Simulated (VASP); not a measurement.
# TePbS4 (I4/mmm) in VASP: notebook, part 2 of 2

VASP 6.6.1. Earlier steps stand in the parts before.

**4. Single point, PBE**

This run uses another cell than the first one, of 32.08 Å³/atom.

File INCAR:

```
ALGO = Normal ; EDIFF = 1E-6
ENCUT = 500 ; GGA = PE
GGA_COMPAT = F ; ISIF = 2
ISMEAR = 0 ; LASPH = T
LCHARG = F ; LREAL = F
LWAVE = F ; NBANDS = 31
NELM = 120 ; PREC = Accurate
SIGMA = 0.15
```

File KPOINTS:

```
k-points
0
Gamma
  3 3 3
```

File POSCAR:

```
TePbS4
1.0
   -3.9110353990      3.9110353990      3.1457447974
    3.9110353990     -3.9110353990      3.1457447974
    3.9110353990      3.9110353990     -3.1457447974
Te Pb S
1 1 4
Direct
    0.5000000000      0.5000000000      0.0000000000
    0.0000000000      0.0000000000      0.0000000000
    0.0000000000      0.6241145538      0.6241145538
    0.0000000000      0.3758854462      0.3758854462
    0.6241145538      0.0000000000      0.6241145538
    0.3758854462      0.0000000000      0.3758854462
```

Potentials or basis: VASP PAW PBE potentials, release 64 (Te, Pb_d, S).

Started as:

```bash
$ cat potpaw_PBE.64/Te/POTCAR potpaw_PBE.64/Pb_d/POTCAR potpaw_PBE.64/S/POTCAR > POTCAR
$ mpirun -np 1 vasp_std > vasp.out
```

OUTCAR:

```text
EDIFF = 1E-6
   ENCUT = 500
   GGA = PE
   ISIF = 2
   ISMEAR = 0
   LASPH = T
   LREAL = F
   NELM = 120
   PREC = Accurate

 ion  position               nearest neighbor table
   1  0.500  0.500  0.000-   2 3.15   2 3.15
   2  0.000  0.000  0.000-   3 2.94   4 2.94   5 2.94   6 2.94   1 3.15   1 3.15
   3  0.000  0.624  0.624-   4 1.94   2 2.94
   4  0.000  0.376  0.376-   3 1.94   2 2.94
   5  0.624  0.000  0.624-   6 1.94   2 2.94
   6  0.376  0.000  0.376-   5 1.94   2 2.94

[... 390 lines left out ...]
  -------------------------------------------------------------------------------------
  Total       -0.4094705     -0.4094705     -0.0735834      0.0000000      0.0000000     -0.0000000
  in kB       -3.4085229     -3.4085229     -0.6125243      0.0000000      0.0000000     -0.0000000
  external PRESSURE =      -2.4765233 kB  Pullay stress =       0.0000000 kB

 VOLUME and BASIS-vectors are now :
 -----------------------------------------------------------------------------
  energy-cutoff  :      500.00
  volume of cell :      192.47
      direct lattice vectors                 reciprocal lattice vectors
    -3.911035399  3.911035399  3.145744797     0.000000000  0.127843384  0.158944871
     3.911035399 -3.911035399  3.145744797     0.127843384  0.000000000  0.158944871
     3.911035399  3.911035399 -3.145744797     0.127843384  0.127843384  0.000000000

 POSITION                                       TOTAL-FORCE (eV/Angst)
 -----------------------------------------------------------------------------------
      0.00000      0.00000      3.14574        -0.000000     -0.000000     -0.000000
      0.00000      0.00000      0.00000         0.000000      0.000000      0.000000
      4.88187      0.00000      0.00000        -0.235700     -0.000000      0.000000
      2.94020      0.00000      0.00000         0.235700      0.000000     -0.000000
      0.00000      4.88187      0.00000        -0.000000     -0.235700      0.000000
      0.00000      2.94020      0.00000         0.000000      0.235700     -0.000000
 -----------------------------------------------------------------------------------
    total drift:                               -0.000000     -0.000000      0.000000

  FREE ENERGIE OF THE ION-ELECTRON SYSTEM (eV)
  ---------------------------------------------------
  free  energy   TOTEN  =       -19.3792352169 eV

  energy  without entropy=      -19.2233479376  energy(sigma->0) =      -19.30129158
```

OSZICAR:

```text
N       E                     dE             d eps       ncg     rms          rms(c)
DAV:   1     0.349037017119E+03    0.34904E+03   -0.17580E+04   372   0.120E+03
DAV:   2     0.198417208271E+02   -0.32920E+03   -0.31466E+03   423   0.295E+02
DAV:   3    -0.183893267057E+02   -0.38231E+02   -0.37324E+02   474   0.108E+02
DAV:   4    -0.198516832715E+02   -0.14624E+01   -0.14540E+01   473   0.261E+01
DAV:   5    -0.199171340438E+02   -0.65451E-01   -0.65435E-01   516   0.516E+00    0.177E+01
DAV:   6    -0.194834766787E+02    0.43366E+00   -0.21957E+00   524   0.110E+01    0.103E+01
DAV:   7    -0.198443584007E+02   -0.36088E+00   -0.60497E+00   453   0.360E+00    0.638E+00
DAV:   8    -0.193982426468E+02    0.44612E+00   -0.52502E+00   527   0.284E+00    0.177E+00
DAV:   9    -0.193790316843E+02    0.19211E-01   -0.12264E-01   483   0.179E+00    0.296E-01
DAV:  10    -0.193791264963E+02   -0.94812E-04   -0.67566E-03   450   0.358E-01    0.174E-01
DAV:  11    -0.193792021156E+02   -0.75619E-04   -0.38287E-04   524   0.116E-01    0.609E-02
DAV:  12    -0.193792323417E+02   -0.30226E-04   -0.88595E-05   530   0.579E-02    0.200E-02
DAV:  13    -0.193792358307E+02   -0.34891E-05   -0.41608E-05   523   0.283E-02    0.649E-03
DAV:  14    -0.193792350673E+02    0.76342E-06   -0.12789E-05   412   0.138E-02    0.269E-03
DAV:  15    -0.193792352169E+02   -0.14961E-06   -0.67622E-07   284   0.407E-03
   1 F= -.19379235E+02 E0= -.19301292E+02  d E =-.155887E+00
```

Wall time 49 s (1 thread of Intel Xeon 8481C, shared host); peak memory 0.33 GiB.

What came out:

| Quantity | Value |
| --- | --- |
| Free energy | -19.3792 eV |
| Pressure | -0.2 GPa |
| Largest force | 0.236 eV/Å |
| Band gap on the k mesh | zero (bands 22 and 23 overlap by 0.55 eV) |

Forces in eV/Å, atoms in the order of the input:
```
Te   0.000  0.000  0.000
Pb   0.000  0.000  0.000
S   -0.236  0.000  0.000
S    0.236  0.000  0.000
S    0.000 -0.236  0.000
S    0.000  0.236  0.000
```

Caveat: the k points lie up to 0.43 Å⁻¹ apart, too coarse for converged energies and pressures of a metal; semilocal functionals underestimate gaps, and a narrow one can read as zero; spin-orbit coupling is left out, which moves the levels of the heavy elements.

**5. Overview**

| task | cell | gap on the mesh (eV) | pressure (GPa) | largest force (eV/Å) |
| --- | --- | --- | --- | --- |
| relaxation of cell and atoms | relaxed from a = 6.191 Å, angles 104.0, 104.0, 121.0°, 6 atoms, atomic positions A | none | -0.2 | 0.01 |
| single point | a = 6.786 Å, angles 138.0, 138.0, 60.9°, 6 atoms, atomic positions B | none | -0.1 | - |
| single point | a = 6.363 Å, angles 104.1, 104.1, 120.7°, 6 atoms, atomic positions C | none | -0.2 | 0.24 |

Alike in all rows: level PBE; potentials or basis VASP PAW PBE potentials, release 64 (Te, Pb_d, S); no spin polarisation; k mesh 3 × 3 × 3; cutoff (eV) 500; smearing gaussian 0.15 eV.

Caveats: all runs use coarse meshes; spin-orbit coupling is left out, which moves the levels of the heavy elements; semilocal functionals underestimate gaps, and a narrow one can read as zero (at least some runs); the highest band is partly filled, so the run has too few bands (at least some runs).

Absolute energies hang on the potentials; compare differences alone.
